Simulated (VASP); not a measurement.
Method: PBE GGA, VASP's PBE PAW potentials (set 64) (plane waves; VASP 6.6.1).

VASP input:

### POSCAR
```
YN
1
    0.0000000000     2.4888000000     2.4888000000
    2.4888000000     0.0000000000     2.4888000000
    2.4888000000     2.4888000000     0.0000000000
Y N
1 1
Direct
  0.0000000000   0.0000000000   0.0000000000
  0.5000000000   0.5000000000   0.5000000000
```

**INCAR**
```
ALGO = Normal
EDIFF = 1E-6
ENCUT = 520
GGA = PE
ISIF = 2
ISMEAR = 0
LASPH = .TRUE.
LCHARG = .FALSE.
LMAXMIX = 4
LREAL = .FALSE.
LWAVE = .FALSE.
NELM = 100
PREC = Accurate
SIGMA = 0.05
SYSTEM = YN
```

KPOINTS:
```
Automatic
0
G
8 8 8
```

POTCAR, in this order: Y_sv N (PBE.64 set). Program: vasp_std.

The resulting files:

File OSZICAR:
```
       N       E                     dE             d eps       ncg     rms          rms(c)
DAV:   1     0.536096827172E+02    0.53610E+02   -0.86265E+03   696   0.133E+03
DAV:   2    -0.186731026075E+02   -0.72283E+02   -0.66553E+02   884   0.245E+02
DAV:   3    -0.218208199777E+02   -0.31477E+01   -0.31246E+01   896   0.465E+01
DAV:   4    -0.219268049358E+02   -0.10598E+00   -0.10591E+00   976   0.768E+00
DAV:   5    -0.219278738245E+02   -0.10689E-02   -0.10688E-02   852   0.781E-01    0.281E+01
DAV:   6    -0.184210048235E+02    0.35069E+01   -0.18748E+01   820   0.301E+01    0.298E+01
DAV:   7    -0.182278239079E+02    0.19318E+00   -0.14543E+00   864   0.905E+00    0.225E+01
DAV:   8    -0.182146480548E+02    0.13176E-01   -0.32906E-01   828   0.535E+00    0.854E+00
DAV:   9    -0.181996005210E+02    0.15048E-01   -0.57426E-02   860   0.201E+00    0.705E-01
DAV:  10    -0.181997601218E+02   -0.15960E-03   -0.72859E-04   876   0.273E-01    0.612E-01
DAV:  11    -0.182000090497E+02   -0.24893E-03   -0.93813E-04   836   0.329E-01    0.853E-02
DAV:  12    -0.182000005088E+02    0.85409E-05   -0.11154E-04   820   0.905E-02    0.134E-01
DAV:  13    -0.181999992592E+02    0.12496E-05   -0.62485E-06   904   0.234E-02    0.351E-02
DAV:  14    -0.181999988015E+02    0.45769E-06   -0.69681E-07   428   0.849E-03
   1 F= -.18199999E+02 E0= -.18199999E+02  d E =-.194980E-06
```

OUTCAR:
```
------------------------ aborting loop because EDIFF is reached ----------------------------------------
  FORCE on cell =-STRESS in cart. coord.  units (eV):
  Direction    XX          YY          ZZ          XY          YZ          ZX
  --------------------------------------------------------------------------------------
  Total       -1.2365186     -1.2365186     -1.2365186      0.0000000      0.0000000      0.0000000
  in kB      -64.2556396    -64.2556396    -64.2556396      0.0000000      0.0000000      0.0000000
  external PRESSURE =     -64.2556396 kB  Pullay stress =       0.0000000 kB
  volume of cell :       30.83
      direct lattice vectors                 reciprocal lattice vectors
     0.000000000  2.488800000  2.488800000    -0.200900032  0.200900032  0.200900032
     2.488800000  0.000000000  2.488800000     0.200900032 -0.200900032  0.200900032
     2.488800000  2.488800000  0.000000000     0.200900032  0.200900032 -0.200900032
 POSITION                                       TOTAL-FORCE (eV/Angst)
 -----------------------------------------------------------------------------------
      0.00000      0.00000      0.00000         0.000000     -0.000000     -0.000000
      2.48880      2.48880      2.48880        -0.000000      0.000000      0.000000
 -----------------------------------------------------------------------------------
    total drift:                                0.000000      0.000000      0.000000
  FREE ENERGIE OF THE ION-ELECTRON SYSTEM (eV)
  ---------------------------------------------------
  free  energy   TOTEN  =       -18.1999988015 eV

  energy  without entropy=      -18.1999986065  energy(sigma->0) =      -18.19999870
```
(Selected blocks of OUTCAR.)

OUTCAR:
```
 val. band max:        3.8382702741   @ k =   0.0000   0.0000   0.0000

 cond. band min:       4.1109549014   @ k =   0.5000   0.5000   0.0000


 Fermi energy:         3.9746127665

 k-point     1 :       0.0000    0.0000    0.0000
  band No.  band energies     occupation
      1     -37.2340      2.00000
      2     -16.9168      2.00000
      3     -16.9168      2.00000
      4     -16.9168      2.00000
      5      -8.9361      2.00000
      6       3.8383      1.99988
      7       3.8383      1.99988
      8       3.8383      1.99988
      9       6.8897      0.00000
     10       6.8897      0.00000
     11       6.8897      0.00000
     12       7.5095      0.00000

 k-point     2 :       0.1250    0.0000    0.0000
  band No.  band energies     occupation
      1     -37.2205      2.00000
      2     -17.0670      2.00000
      3     -16.9275      2.00000
      4     -16.9275      2.00000
      5      -8.7079      2.00000
      6       2.9453      2.00000
      7       3.3737      2.00000
      8       3.3737      2.00000
      9       6.9819      0.00000
     10       7.2413      0.00000
     11       7.2413      0.00000
     12       8.3798      0.00000

 k-point     3 :       0.2500    0.0000    0.0000
  band No.  band energies     occupation
      1     -37.1877      2.00000
      2     -17.4047      2.00000
      3     -16.9531      2.00000
      4     -16.9531      2.00000
      5      -8.1661      2.00000
      6       1.4773      2.00000
      7       2.5584      2.00000
      8       2.5584      2.00000
      9       7.3634      0.00000
     10       8.1422      0.00000
     11       8.1422      0.00000
     12       9.8997      0.00000

 k-point     4 :       0.3750    0.0000    0.0000
  band No.  band energies     occupation
      1     -37.1546      2.00000
      2     -17.7143      2.00000
      3     -16.9785      2.00000
      4     -16.9785      2.00000
      5      -7.6218      2.00000
      6       0.3407      2.00000
...
```

The compound is YN in the rock salt structure. The cell was not relaxed at this level.
